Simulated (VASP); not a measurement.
Method: AM05 GGA, VASP's PBE PAW potentials (set 64) (plane waves; VASP).

Input for VASP

### KPOINTS
```
Automatic mesh
0
G
  13 13 13
```

### INCAR
```
SYSTEM = TiN
PREC = Accurate; ENCUT = 520; LREAL = .False.
LASPH = .True.
EDIFF = 1E-6; NELM = 100; ALGO = Normal
LMAXMIX = 4
ISMEAR = 1; SIGMA = 0.1
GGA = AM
IBRION = 2; NSW = 60; ISIF = 3
EDIFFG = -0.01
LWAVE = .False.; LCHARG = .False.
```

File POSCAR:
```
TiN
1.0
  0.0000000000   2.1200000000   2.1200000000
  2.1200000000   0.0000000000   2.1200000000
  2.1200000000   2.1200000000   0.0000000000
Ti N
1 1
Cartesian
  0.0000000000   0.0000000000   0.0000000000
  2.1200000000   2.1200000000   2.1200000000
```

POTCAR, in this order: Ti_sv N (PBE.64 set). Program: vasp_std.

Output

File OSZICAR:
```
       N       E                     dE             d eps       ncg     rms          rms(c)
DAV:   1     0.141582381937E+03    0.14158E+03   -0.90617E+03  2016   0.170E+03
DAV:   2    -0.122328846072E+02   -0.15382E+03   -0.14772E+03  2152   0.418E+02
DAV:   3    -0.245495746986E+02   -0.12317E+02   -0.11985E+02  2480   0.114E+02
DAV:   4    -0.251716368604E+02   -0.62206E+00   -0.62000E+00  2780   0.246E+01
DAV:   5    -0.251908326732E+02   -0.19196E-01   -0.19194E-01  2652   0.368E+00    0.186E+01
DAV:   6    -0.205998131665E+02    0.45910E+01   -0.29692E+01  2460   0.708E+01    0.667E+00
DAV:   7    -0.203174683854E+02    0.28234E+00   -0.31160E+00  2364   0.225E+01    0.489E+00
DAV:   8    -0.204007866763E+02   -0.83318E-01   -0.12435E+00  2204   0.160E+01    0.440E+00
DAV:   9    -0.202807865239E+02    0.12000E+00   -0.34173E-01  2172   0.900E+00    0.936E-01
DAV:  10    -0.202809068728E+02   -0.12035E-03   -0.85433E-02  2176   0.426E+00    0.792E-01
DAV:  11    -0.202775952102E+02    0.33117E-02   -0.13786E-02  2200   0.168E+00    0.121E-01
DAV:  12    -0.202775324674E+02    0.62743E-04   -0.11113E-03  3032   0.498E-01    0.453E-02
DAV:  13    -0.202775262008E+02    0.62666E-05   -0.13263E-04  2608   0.172E-01    0.113E-02
DAV:  14    -0.202775258855E+02    0.31527E-06   -0.51583E-06  2312   0.252E-02
   1 F= -.20277526E+02 E0= -.20277281E+02  d E =-.202775E+02
       N       E                     dE             d eps       ncg     rms          rms(c)
DAV:   1    -0.209676616658E+02   -0.69014E+00   -0.18614E+01  2024   0.695E+01    0.839E+00
DAV:   2    -0.203141986514E+02    0.65346E+00   -0.21316E+00  2088   0.254E+01    0.231E+00
DAV:   3    -0.202385151474E+02    0.75684E-01   -0.43353E-01  2440   0.600E+00    0.625E-01
DAV:   4    -0.202441661721E+02   -0.56510E-02   -0.10806E-01  2216   0.388E+00    0.564E-01
DAV:   5    -0.202535438306E+02   -0.93777E-02   -0.16920E-02  3076   0.135E+00    0.314E-01
DAV:   6    -0.202578792881E+02   -0.43355E-02   -0.44961E-03  2112   0.656E-01    0.352E-01
DAV:   7    -0.202612669755E+02   -0.33877E-02   -0.67928E-03  3168   0.847E-01    0.261E-02
DAV:   8    -0.202613364466E+02   -0.69471E-04   -0.20045E-04  2436   0.141E-01    0.157E-02
DAV:   9    -0.202613536535E+02   -0.17207E-04   -0.23934E-05  3028   0.407E-02    0.124E-02
DAV:  10    -0.202613773455E+02   -0.23692E-04   -0.52918E-05  2440   0.550E-02    0.644E-03
DAV:  11    -0.202613777972E+02   -0.45164E-06   -0.91542E-06  2140   0.272E-02
   2 F= -.20261378E+02 E0= -.20261090E+02  d E =0.161481E-01
       N       E                     dE             d eps       ncg     rms          rms(c)
DAV:   1    -0.205538373786E+02   -0.29246E+00   -0.68796E+00  2024   0.444E+01    0.521E+00
DAV:   2    -0.203109124915E+02    0.24292E+00   -0.10726E+00  2132   0.168E+01    0.141E+00
DAV:   3    -0.202804107747E+02    0.30502E-01   -0.19479E-01  2396   0.416E+00    0.499E-01
DAV:   4    -0.202825601704E+02   -0.21494E-02   -0.53176E-02  2136   0.261E+00    0.328E-01
DAV:   5    -0.202869105559E+02   -0.43504E-02   -0.78312E-03  3160   0.839E-01    0.220E-01
DAV:   6    -0.202875829858E+02   -0.67243E-03   -0.41952E-04  2248   0.167E-01    0.195E-01
DAV:   7    -0.202899000769E+02   -0.23171E-02   -0.38354E-03  2568   0.502E-01    0.385E-02
DAV:   8    -0.202899438909E+02   -0.43814E-04   -0.81272E-04  2544   0.231E-01    0.403E-02
DAV:   9    -0.202899845605E+02   -0.40670E-04   -0.93042E-05  2656   0.794E-02    0.165E-02
DAV:  10    -0.202899844451E+02    0.11535E-06   -0.12832E-05  2592   0.269E-02    0.126E-02
DAV:  11    -0.202899835409E+02    0.90416E-06   -0.13915E-06  1276   0.150E-02
   3 F= -.20289984E+02 E0= -.20289722E+02  d E =-.124577E-01
```

File OUTCAR:
```
------------------------ aborting loop because EDIFF is reached ----------------------------------------
  FORCE on cell =-STRESS in cart. coord.  units (eV):
  Direction    XX          YY          ZZ          XY          YZ          ZX
  --------------------------------------------------------------------------------------
  Total       -0.0074805     -0.0074805     -0.0074805      0.0000000      0.0000000      0.0000000
  in kB       -0.6460111     -0.6460111     -0.6460111      0.0000000      0.0000000      0.0000000
  external PRESSURE =      -0.6460111 kB  Pullay stress =       0.0000000 kB
  volume of cell :       18.55
      direct lattice vectors                 reciprocal lattice vectors
    -0.000000000  2.101150880  2.101150880    -0.237964824  0.237964824  0.237964824
     2.101150880 -0.000000000  2.101150880     0.237964824 -0.237964824  0.237964824
     2.101150880  2.101150880 -0.000000000     0.237964824  0.237964824 -0.237964824
 POSITION                                       TOTAL-FORCE (eV/Angst)
 -----------------------------------------------------------------------------------
      0.00000      0.00000      0.00000        -0.000000      0.000000      0.000000
      2.10115      2.10115      2.10115         0.000000     -0.000000     -0.000000
 -----------------------------------------------------------------------------------
    total drift:                                0.000000     -0.000000     -0.000000
  FREE ENERGIE OF THE ION-ELECTRON SYSTEM (eV)
  ---------------------------------------------------
  free  energy   TOTEN  =       -20.2899835409 eV

  energy  without entropy=      -20.2891998567  energy(sigma->0) =      -20.28972231

 reached required accuracy - stopping structural energy minimisation
```
(Selected blocks of OUTCAR.)

CONTCAR:
```
TiN
   1.00000000000000
    -0.0000000000000000    2.1011508802955814    2.1011508802955814
     2.1011508802955814   -0.0000000000000000    2.1011508802955814
     2.1011508802955814    2.1011508802955814   -0.0000000000000000
  Ti              N
     1     1
Direct
     0.0000000000000000    0.0000000000000000    0.0000000000000000
     0.5000000000000000    0.5000000000000000    0.5000000000000000
```

Energy and stress use the plane-wave basis of the starting cell.

The compound is TiN in the rock salt structure. This run relaxes it. Symmetry was kept, so distortions that lower it aren't found. The electron count is odd and the run is not spin-polarised, which forces a metal.
